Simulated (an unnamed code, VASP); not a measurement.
# SnO2: VASP beside the unnamed code, part 2 of 2

Aim: how closely do two programs agree when they are given the same cell, functional and k mesh? The cell is taken from a series of runs on this material, whose earlier steps may have relaxed, scaled, displaced or heated it; both programs get it as it stands.

VASP 6.6.1 and the unnamed code.

So far: Starting point; VASP: zone-centre phonons, PBE.

### Step 3. The unnamed code: zone-centre phonons, PBE

Level of this step: the unnamed code beside VASP: Kohn-Sham DFT, plane waves, PBE (unnamed code).

The unnamed code runs on its default PAW (the set named soft_2) files.

The same cell, functional and mesh now go to the unnamed code, which takes its cutoff from its data sets.

input.yaml reads:

```yaml
crystal:
  lattice:
    - [3.2275255344, 0.0, 0.0]
    - [-1.6137627672, 2.7951191042, 0.0]
    - [0.0, 0.0, 28.308]
  atoms:
    - { symbol: Sn, position: [0.0, 0.0, 0.3532570298] }
    - { symbol: O, position: [0.3333333333, 0.6666666667, 0.3889969845] }
    - { symbol: O, position: [0.6666666667, 0.3333333333, 0.3175170751] }
  periodic: [true, true, false]
kpoints:
  mp_grid: { grid: [12, 12, 1] }
hamiltonian:
  xc: pbe
scf:
  occupations: { method: fixed }
output:
  eigenvalues: true
phonons:
  method: dfpt
  qmesh: [6, 6, 1]
  temperatures: { t_max: 1000, t_step: 50 }
  qpath:
    path:
      - [0.0, 0.0, 0.0]
      - [0.5, 0.0, 0.0]
      - [0.33333333, 0.33333333, 0.0]
      - [0.0, 0.0, 0.0]
    npoints: 10
  isolated: true
  non_analytic_term:
    high_frequency_dielectric_tensor: [[1.5907, 0.0, 0.0], [0.0, 1.5907, 0.0], [0.0, 0.0, 1.1058]]
    born_effective_charges:
      - { species: Sn, tensor: [[4.5328, 0.0, 0.0], [0.0, 4.5328, 0.0], [0.0, 0.0, 0.734]] }
      - { species: O, tensor: [[-2.2664, 0.0, 0.0], [0.0, -2.2664, 0.0], [0.0, 0.0, -0.367]] }
      - { species: O, tensor: [[-2.2664, 0.0, 0.0], [0.0, -2.2664, 0.0], [0.0, 0.0, -0.367]] }
    source: "zone-centre run at this cell"
```

Command:

```console
$ dft run input.yaml --threads 8 --pin off --max-ram 14336MiB --backend cpu --events-out ev --progress --plain --runs-dir out
```

Numbers of over 12 decimals in the logs are rounded to 6 here.

What it wrote:

```text
Warning: phonons: the dynamical matrix that this run interpolates holds no multipole term above the dipole-dipole one, and a site of this crystal is no centre of inversion, so its interpolated transverse optical and acoustic branches and sound speeds can stay off near Gamma, and the density of states and the thermodynamics with them. What a run solves at a wave vector of phonons.qpoints, Gamma apart, where the deck admits one, is free of this, and under fd what a larger phonons.supercell samples
Warning: crystal.symmetry: narrowed to the stabiliser of the run's FFT grids — unitary ops 12 → 6. A phonons.method: dfpt run fills in the rows of the dynamical matrix that it does not solve by its symmetry operations, which is exact only for operations that map its FFT grids onto themselves: filled in by any other, the frequencies could depend on the order in which like atoms are typed, or, by more than the grids' own error, on where the crystal sits among the grids' points. Excluded: 6 operations. The run can therefore solve more perturbations, solve them on more k-points, or both, and cost more. [rest of the remark cut]
Engine: dft, aarch64-unknown-linux-gnu
Pseudopotentials: kind: paw
Pseudopotential: Sn, paw, valence charge 14, recommended cutoff 420 eV (normal), Sn.paw
Pseudopotential: O, paw, valence charge 6, recommended cutoff 420 eV (normal), O.paw
Functional definition: PBE
  parameter kappa = 0.804
  parameter beta = 0.066725
  exchange = pbe_x(kappa = kappa, mu = beta*pi^2/3)
  correlation = pbe_c(beta = beta)
Crystal: 3 atoms, lattice volume = 255.375 Å³
Basis set: ecut = 420 eV, 5075 PW (Γ), exchange–correlation on 48×48×384 points (8 copies of the dense FFT grid, shifted against one another)
Bands: 17, of which v1, the nominal top of the filled ones, is band 13 counted from 1 (12 counted from 0)
Symmetry: 12 space group operations
k-points: 19 of 144 (irreducible under 6 space group operations, time reversal used)
Non-local potential: Sn, projectors of the file, l = 0: 2, l = 1: 2, l = 2: 2, l = 3: 2
Non-local potential: O, projectors of the file, l = 0: 2, l = 1: 2, l = 2: 1
PAW form: soft (Blöchl's): semilocal exchange-correlation on the pseudo side does not see the compensation charge
PAW one-centre angular grid: Sn, 590 points (default); XC on 64 Gauss nodes
PAW one-centre angular grid: O, 110 points (default); XC on 64 Gauss nodes
Initial density: superposition of atomic densities (neutral atoms: chi_scale 0, normalization atom), corrected by the library's trained network
Initial wavefunctions: pseudopotential atomic-orbital guess
Functional: x = pbe(κ = 0.804, μ = 0.219515), c = pbe(β = 0.066725)
SCF iter   1: F=—  HF=-7158.521239 eV  |F-HF|=—  |Δ(HF+E_count)|=         —  Δρ=1.23e-3  dr2=2.48e-3  ethr=1.77e-3  ⟨swp⟩=6.9  Hψ=1937  notcnv=0  defer=38
preconditioner: auto → none  [insulator: Δε(μ)=2.602 eV  Ē_g=19.188 eV  n_scr=16 (ndim 8)  ℏωp=11.8 eV  f_vac=0.821  ε∞_Penn≈1.4]
SCF iter   2: F=—  HF=-7158.521255 eV  |F-HF|=—  |Δ(HF+E_count)|=   1.54e-5  Δρ=7.04e-4  dr2=5.86e-4  ethr=9.53e-6  ⟨swp⟩=5.4  Hψ=1197  notcnv=0  defer=38
SCF iter   3: F=—  HF=-7158.521235 eV  |F-HF|=—  |Δ(HF+E_count)|=   1.97e-5  Δρ=2.80e-4  dr2=9.62e-5  ethr=2.25e-6  ⟨swp⟩=3.3  Hψ=624  notcnv=0  defer=38
SCF iter   4: F=—  HF=-7158.521317 eV  |F-HF|=—  |Δ(HF+E_count)|=   8.17e-5  Δρ=1.15e-4  dr2=1.59e-5  ethr=3.70e-7  ⟨swp⟩=2.8  Hψ=644  notcnv=0  defer=38
SCF iter   5: F=—  HF=-7158.521351 eV  |F-HF|=—  |Δ(HF+E_count)|=   3.47e-5  Δρ=3.12e-5  dr2=1.35e-6  ethr=6.12e-8  ⟨swp⟩=3.3  Hψ=739  notcnv=0  defer=38
SCF iter   6: F=—  HF=-7158.521363 eV  |F-HF|=—  |Δ(HF+E_count)|=   1.18e-5  Δρ=2.95e-6  dr2=1.03e-8  ethr=5.20e-9  ⟨swp⟩=3.6  Hψ=821  notcnv=0  defer=38
SCF iter   7: F=—  HF=-7158.521363 eV  |F-HF|=—  |Δ(HF+E_count)|=   2.71e-7  Δρ=4.26e-7  dr2=3.84e-10  ethr=3.98e-11  ⟨swp⟩=3.8  Hψ=800  notcnv=0  defer=38
SCF iter   8: F=—  HF=-7158.521363 eV  |F-HF|=—  |Δ(HF+E_count)|=  4.60e-10  Δρ=1.00e-7  dr2=1.38e-11  ethr=1.48e-12  ⟨swp⟩=3.9  Hψ=797  notcnv=0  defer=38
SCF iter   9: F=-7158.521363 eV  HF=-7158.521363 eV  |F-HF|=8.19e-12  |Δ(HF+E_count)|=  2.27e-11  Δρ=1.91e-8  dr2=3.71e-13  ethr=1.00e-12  ⟨swp⟩=25.7  Hψ=3601  notcnv=0
SCF 1 converged in 9 iterations: F = -7158.521363 eV  dr2 = 3.71e-13
  greatest PAW one-centre occupation: 0.996 electrons in one spin orbital (limit 2), on the Sn atom at site 0 (counted from 0), in its partial waves of l = 2
NSCF: frozen V_eff on 19 k-points
NSCF: frozen V_eff on 43 k-points
DFPT response loops at q = (0, 0, 0) (fractional): preconditioner auto → none (the input reference at scf.mixing.eps_inf says where Resta's filter doesn't serve); β = 0.50; Broyden in place of MSR1
NSCF: frozen V_eff on 156 k-points
DFPT response loops at q = (0, 0.166667, 0) (fractional): mixed as the last ones told, above
NSCF: frozen V_eff on 156 k-points
DFPT response loops at q = (0, 0.333333, 0) (fractional): mixed as the last ones told, above
NSCF: frozen V_eff on 86 k-points
DFPT response loops at q = (0, -0.5, 0) (fractional): mixed as the last ones told, above
NSCF: frozen V_eff on 288 k-points
DFPT response loops at q = (0.166667, 0.166667, 0) (fractional): mixed as the last ones told, above
NSCF: frozen V_eff on 288 k-points
DFPT response loops at q = (0.166667, 0.333333, 0) (fractional): mixed as the last ones told, above
NSCF: frozen V_eff on 156 k-points
DFPT response loops at q = (0.333333, 0.333333, 0) (fractional): mixed as the last ones told, above
SCF converged after 9 iterations
Free energy (F): -7158.521363 eV
Harris-Foulkes:  -7158.521363 eV  (|F-HF|=8.19e-12)
Internal energy: -7158.521363 eV  (E = F + TS)
E sigma→0 (E₀):  -7158.521363 eV
Fermi energy:    -8.318952 eV
--- Per-component energies (eV) ---
  E_band       = -503.905018
  E_kinetic    = 537.622411
  E_local      = -42833.012175  (includes V_loc(G=0)·N_el)
  E_nonlocal   = 66.359364
  E_hartree    = 21224.173949
  E_xc         = -526.974294
  E_vxc        = -281.115543  (∫ρ·V_xc dr)
  E_paw        = -4462.360078  (= ΣΔE_a)
  E_vpaw       = -442.111778  (= ΣTr[D̂ρ^β])
  E_aug_tail   = 0.004823  (compensation charges beyond the density's cutoff)
  E_ewald      = 18835.664636
  E_smearing   = -0.000000  (= −TS)
  E_closure    = 0.000000  (closes the sum)
  Σ components = -7158.521363   (vs F -7158.521363, Δ=0.00e0)
--- Band table (eV; the first three rows and the last of 19) ---
  k-point 0: bands = [... 9 lower, -9.4747, -9.0394, -9.0394, -8.8764, -5.7055, -2.5651, -0.2252, -0.2132]
  k-point 1: bands = [... 9 lower, -9.6670, -9.2611, -8.9462, -8.6734, -5.3593, -2.3173, -0.1219, -0.0749]
  k-point 2: bands = [... 9 lower, -10.0459, -9.4671, -8.8300, -8.5450, -4.5771, -1.7381, 0.1484, 0.3413]
  k-point 18: bands = [... 9 lower, -11.8036, -10.8405, -8.4625, -8.4625, -2.0851, 1.4915, 1.9839, 1.9839]
--- Phonons (Γ-DFPT): 6 representative perturbations + reference (Σ response iterations 27) ---
  ASR residual: 3.918e-5 → 0.000e0 eV/Å²; symmetrization residual: 5.959e-6 eV/Å²
  The last average, over the group as it would stand without the narrowing to the FFT grids, took up to 2.595e-6 eV/Å² of the zone centre's force constants
  ASR residual per site (eV/Å²): 3.92e-5 2.44e-5 2.03e-5
  Γ frequencies (cm⁻¹): 0.00 0.00 0.00 379.76 379.76 429.53 429.53 474.30 524.22
--- Phonons (arbitrary-q DFPT): 7 irreducible q on the 6×6×1 mesh ---
  q = [0.0000, 0.0000, 0.0000] (star 1, of the zone-centre solve; hermiticity 4.68e-7, symmetrization 1.89e-12, taken by the last average 1.02e-7): -0.00 0.00 0.00 379.76 379.76 429.53 429.53 474.30 524.22
  q = [0.0000, 0.1667, 0.0000] (star 6, 9 solved perturbations on 78 of 144 k-point pairs; hermiticity 3.72e-7, symmetrization 2.15e-11, taken by the last average 8.93e-8): 27.38 77.25 129.99 367.20 416.16 448.47 465.14 506.51 562.16
  q = [0.0000, 0.3333, 0.0000] (star 6, 9 solved perturbations on 78 of 144 k-point pairs; hermiticity 3.18e-7, symmetrization 1.54e-11, taken by the last average 7.33e-8): 75.02 135.86 228.53 351.55 395.09 446.13 473.24 507.43 563.25
  q = [0.0000, -0.5000, 0.0000] (star 3, 9 solved perturbations on 43 of 144 k-point pairs; hermiticity 3.19e-7, symmetrization 1.66e-11, taken by the last average 6.76e-8): 95.12 158.41 263.08 344.80 398.63 427.71 482.76 511.69 555.22
  q = [0.1667, 0.1667, 0.0000] (star 6, 6 solved perturbations in 666 linear systems a pass and spin channel, the states on 144 of 144 k-point pairs; hermiticity 4.06e-7, symmetrization 3.05e-11, taken by the last average 9.36e-8): 61.59 139.86 197.31 371.81 400.01 430.07 471.21 519.52 560.73
  q = [0.1667, 0.3333, 0.0000] (star 12, 9 solved perturbations on 144 of 144 k-point pairs: no pair is spared here; hermiticity 3.03e-7, symmetrization 0.00e0, taken by the last average 7.84e-8): 89.91 185.56 245.72 376.97 381.48 418.74 494.12 516.68 550.18
  q = [0.3333, 0.3333, 0.0000] (star 2, 6 solved perturbations in 327 linear systems a pass and spin channel, the states on 78 of 144 k-point pairs; hermiticity 2.98e-7, symmetrization 7.62e-8, taken by the last average 9.74e-8): 93.13 233.12 233.12 385.17 385.17 405.28 514.88 514.88 538.10
  sum rule: each row above includes the acoustic sum rule's correction from the zone centre's row sums; it moved no ω² by more than (0.64 cm⁻¹)²
  mesh force constants: q→R imaginary residual 1.17e-18; ASR residual 3.918e-5 → 0.000e0 eV/Å²; symmetrization residual 1.421e-14 eV/Å²
  interpolated dispersion: 31 rows × 9 modes
  density of states and harmonic sums: on the 24×24×1 q-mesh, interpolated from the force constants of a 6×6×1 supercell (with the dipole–dipole term of supplied tensors)
  largest difference from the sums on the solved wave vectors: F 2.54e-2 eV, S 3.22e-5 and C_V 6.69e-6 eV/K
  zero-point energy: 0.196615 eV/cell   skipped modes (ω ≤ 0): 3   left out of the sums: 5.79e-4 of the cell's modes: C_V's classical limit lies that fraction below 3 k_B per atom; for a crystal, a wire or a layer, F and S can be off by more, and a phonons.interpolated_qmesh denser along its periods is the remedy for the sampling
```

Run time: 8.2 min. Hardware: 8 threads of Arm Neoverse N1, shared host.

The column dr2 measures how far the density is from self-consistency, as an energy; F and HF (Harris–Foulkes) agree once it is small.

### Step 4. Side by side

Known differences besides the potentials themselves: fixed occupations in the unnamed code, narrow Gaussian smearing in VASP; the unnamed code cuts the interaction across the vacuum, VASP repeats the sheet without a dipole correction; VASP's run holds the zone centre alone; the cutoff is 420 eV in the unnamed code and 600 eV in VASP. Total energies have different zeros and are not compared.

Both answers:

```tsv
quantity	unnamed code	VASP	difference
optical mode 1 to 2 (cm⁻¹)	379.8	385.7	-1.55 %
optical mode 3 to 4 (cm⁻¹)	429.5	432.8	-0.77 %
optical mode 5 (cm⁻¹)	474.3	473.6	+0.14 %
optical mode 6 (cm⁻¹)	524.2	521.6	+0.50 %
```

Modes are paired by rising frequency, not by their patterns, so a pair may set unlike modes beside each other; they are those without the splitting of longitudinal modes. Where the cell holds vacuum, a pressure given here is an average over it and none of the material.

### Step 5. What came out

* r.m.s. difference of the optical zone-centre modes, each program's sorted by frequency (zone-centre phonons, PBE): 4.1 cm⁻¹
* difference in optical mode 1 to 2 (zone-centre phonons, PBE): -1.5 %

**Reading.** The r.m.s. difference of the optical zone-centre modes, each program's sorted by frequency is 4.1 cm⁻¹ (zone-centre phonons, PBE). Among the rows given in per cent, the largest difference of the zone-centre phonons, PBE pair is in optical mode 1 to 2, -1.5 %. Such differences can come from data sets, numerical settings and the points named under the comparisons, not from the functional's error against experiment.

[Lines on the potential files, build, host, timing and source positions are cut from VASP's logs without a mark.]

[Logs are printed without paths, hosts, clocks, repeated set-up lines and the standing remarks that a program may print on its own settings, such as how far it seeks lower states.]

[Hosts, paths, dates, database ids (printed as entryN), source tags and the programs' standing remarks are cut or masked in the printed files.]

[VASP runs that did not converge can be left out without a line of their own.]
